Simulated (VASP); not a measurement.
Input:

```
WO3
1.0
    3.83444     0.00000     0.00000
    0.00000     3.83444     0.00000
    0.00000     0.00000     3.83444
W O
1 3
Cartesian
  0.00000   0.00000   0.00000
  0.00000   0.00000   1.91722
  1.91722   0.00000   0.00000
  0.00000   1.91722   0.00000
```

All values below come from PBE GGA, VASP's PBE PAW potentials (set 64) (plane waves; VASP). Settings: 500 eV cut-off, 5×5×5 Γ-centred mesh, Gaussian smearing of 0.050 eV, potentials W_sv O.

**Question.** Estimate the energy per atom (σ→0).

**Answer.** 
```
Property                        Value
---------------------  --------------
energy per atom (σ→0)  -9081 meV/atom
```

Total energies compare only between runs with the same potentials, cut-off and functional.

The structure comes from a computed database's WO3 entry (Pm-3m); how it stands against other phases isn't given here. It was relaxed first.
